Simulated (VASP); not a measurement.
Level of theory: PBEsol GGA, VASP's PBE PAW potentials (set 64) (plane waves; VASP).

Input for VASP

POSCAR:
```
Na2S
1
   -0.0000000000     3.2564417201     3.2564417201
    3.2564417201     0.0000000000     3.2564417201
    3.2564417201     3.2564417201    -0.0000000000
Na S
2 1
Direct
  0.2500000000   0.2500000000   0.2500000000
  0.7500000000   0.7500000000   0.7500000000
  1.0000000000   0.0000000000   1.0000000000
```

### INCAR
```
SYSTEM = Na2S
PREC = Accurate; ENCUT = 520; LREAL = F
LASPH = T
EDIFF = 1E-7; NELM = 100; ALGO = Normal
ISMEAR = -5
GGA = PS
ISIF = 2
LWAVE = F; LCHARG = T; LORBIT = 11
NEDOS = 601
LEFG = T
```

File KPOINTS:
```
Regular mesh
0
G
7 7 7
0 0 0
```

POTCAR, in this order: Na_pv S (PBE.64 set). Program: vasp_std.

The run wrote:

OSZICAR:
```
       N       E                     dE             d eps       ncg     rms          rms(c)
DAV:   1     0.142887065078E+03    0.14289E+03   -0.10582E+04   560   0.149E+03
DAV:   2     0.555854591793E+00   -0.14233E+03   -0.13999E+03   602   0.367E+02
DAV:   3    -0.109614779470E+02   -0.11517E+02   -0.11458E+02   712   0.102E+02
DAV:   4    -0.111536889271E+02   -0.19221E+00   -0.19213E+00   644   0.145E+01
DAV:   5    -0.111580009700E+02   -0.43120E-02   -0.43116E-02   746   0.212E+00    0.341E+00
DAV:   6    -0.104285554115E+02    0.72945E+00   -0.16187E+00   676   0.740E+00    0.257E+00
DAV:   7    -0.103731727606E+02    0.55383E-01   -0.19852E-01   674   0.241E+00    0.162E+00
DAV:   8    -0.103741626394E+02   -0.98988E-03   -0.13871E-02   602   0.116E+00    0.484E-01
DAV:   9    -0.103741999719E+02   -0.37332E-04   -0.26665E-04   698   0.129E-01    0.522E-01
DAV:  10    -0.103756026057E+02   -0.14026E-02   -0.92583E-04   596   0.207E-01    0.605E-01
DAV:  11    -0.103751165722E+02    0.48603E-03   -0.10730E-03   590   0.194E-01    0.291E-01
DAV:  12    -0.103750600872E+02    0.56485E-04   -0.15319E-04   662   0.775E-02    0.165E-01
DAV:  13    -0.103750228906E+02    0.37197E-04   -0.12686E-04   710   0.737E-02    0.574E-02
DAV:  14    -0.103750224937E+02    0.39690E-06   -0.30758E-06   644   0.133E-02    0.381E-02
DAV:  15    -0.103750208375E+02    0.16562E-05   -0.50764E-06   742   0.164E-02    0.182E-02
DAV:  16    -0.103750208373E+02    0.20168E-09   -0.18477E-07   590   0.294E-03
   1 F= -.10375021E+02 E0= -.10375021E+02  d E =0.000000E+00
```

OUTCAR:
```
------------------------ aborting loop because EDIFF is reached ----------------------------------------
  FORCE on cell =-STRESS in cart. coord.  units (eV):
  Direction    XX          YY          ZZ          XY          YZ          ZX
  --------------------------------------------------------------------------------------
  Total       -0.0381033     -0.0381033     -0.0381033      0.0000000      0.0000000     -0.0000000
  in kB       -0.8839217     -0.8839217     -0.8839217      0.0000000      0.0000000     -0.0000000
  external PRESSURE =      -0.8839217 kB  Pullay stress =       0.0000000 kB
  volume of cell :       69.07
      direct lattice vectors                 reciprocal lattice vectors
     0.000000000  3.256441720  3.256441720    -0.153541824  0.153541824  0.153541824
     3.256441720  0.000000000  3.256441720     0.153541824 -0.153541824  0.153541824
     3.256441720  3.256441720  0.000000000     0.153541824  0.153541824 -0.153541824
 POSITION                                       TOTAL-FORCE (eV/Angst)
 -----------------------------------------------------------------------------------
      1.62822      1.62822      1.62822        -0.000000     -0.000000      0.000000
      4.88466      4.88466      4.88466         0.000000     -0.000000     -0.000000
      0.00000      0.00000      0.00000         0.000000      0.000000      0.000000
 -----------------------------------------------------------------------------------
    total drift:                                0.000000      0.000000      0.000000
  FREE ENERGIE OF THE ION-ELECTRON SYSTEM (eV)
  ---------------------------------------------------
  free  energy   TOTEN  =       -10.3750208373 eV

  energy  without entropy=      -10.3750208373  energy(sigma->0) =      -10.37502084

 total charge

# of ion       s       p       d       tot
------------------------------------------
    1        0.068   5.991   0.000   6.058
    2        0.068   5.991   0.000   6.058
    3        1.306   2.414   0.000   3.720
--------------------------------------------------
tot          1.441  14.396   0.000  15.837

 Electric field gradients after diagonalization (V/A^2)
 (convention: |V_zz| > |V_xx| > |V_yy|)
----------------------------------------------------------------------
 ion       V_xx      V_yy      V_zz     asymmetry (V_yy - V_xx)/ V_zz
----------------------------------------------------------------------
   1      -0.003    -0.003     0.006       0.000
   2      -0.003    -0.003     0.006       0.000
   3       0.000     0.000    -0.000       0.000
```
(Selected blocks of OUTCAR.)

The compound is Na2S in the antifluorite structure. It was relaxed first.
